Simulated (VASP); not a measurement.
Consider the following.

```xyz
3
Lattice="1.5032 -2.6036 0.0000 1.5032 2.6036 0.0000 0.0000 0.0000 3.2922" Properties=species:S:1:pos:R:3 pbc="T T T"
Al     3.0063     0.0000     3.2922
B      1.5032     0.8679     1.6461
B      1.5032    -0.8679     1.6461
```

Calculation: PBE GGA, VASP's PBE PAW potentials (set 64) (plane waves; VASP). Run with 600 eV cut-off, 12×12×8 Γ-centred mesh, first-order Methfessel-Paxton smearing of 0.10 eV, potentials Al B.

Each row applies one change to this cell, which was relaxed at other settings and keeps the small stress of the first row; at a fixed cut-off the stress holds a Pulay part, so it need not integrate to ΔE exactly. Stress is in GPa, positive when the cell is compressed.

| change | ΔE (meV/atom) | σxx | σyy | σzz | largest shear component, with its sign (GPa) | largest force (eV/Å) |
|---|---|---|---|---|---|---|
| none | 0.0 | 0.41 | 0.41 | 0.00 | 0.00 | 0.000 |
| atom 1 (Al) moved by -0.200 Å along y | 24.1 | 0.73 | 2.85 | 3.67 | 0.00 | 0.735 |
| isotropic strain of -4.0 % | 84.3 | 33.71 | 33.71 | 20.77 | 0.00 | 0.000 |
| atom 3 (B) moved by -0.100 Å along z | 11.1 | 0.74 | 0.74 | 0.33 | 0.00 | 0.669 |
| isotropic strain of +3.0 % | [?] | [?] | [?] | [?] | [?] | [?] |
| isotropic strain of -2.0 % | 20.4 | 14.95 | 14.95 | 9.15 | 0.00 | 0.000 |
| atom 2 (B) moved by 0.200 Å along z | [?] | [?] | [?] | [?] | [?] | [?] |
| atom 1 (Al) moved by -0.075 Å along z | 7.0 | 0.77 | 0.77 | 0.60 | 0.00 | 0.564 |

Question: Some entries are withheld; supply them.

Answer: 
- isotropic strain of +3.0 %, ΔE (meV/atom): 37.3
- isotropic strain of +3.0 %, σxx: -16.73
- isotropic strain of +3.0 %, σyy: -16.73
- isotropic strain of +3.0 %, σzz: -9.42
- isotropic strain of +3.0 %, largest shear component, with its sign (GPa): 0.00
- isotropic strain of +3.0 %, largest force (eV/Å): 0.000
- atom 2 (B) moved by 0.200 Å along z, ΔE (meV/atom): 45.2
- atom 2 (B) moved by 0.200 Å along z, σxx: 1.44
- atom 2 (B) moved by 0.200 Å along z, σyy: 1.44
- atom 2 (B) moved by 0.200 Å along z, σzz: 2.23
- atom 2 (B) moved by 0.200 Å along z, largest shear component, with its sign (GPa): 0.00
- atom 2 (B) moved by 0.200 Å along z, largest force (eV/Å): 1.383

Failed runs are left out, and for metals the shear rows, which the mesh's noise covers.

The compound is AlB2 in the AlB2 type structure. The electron count is odd and the run is not spin-polarised, which forces a metal.
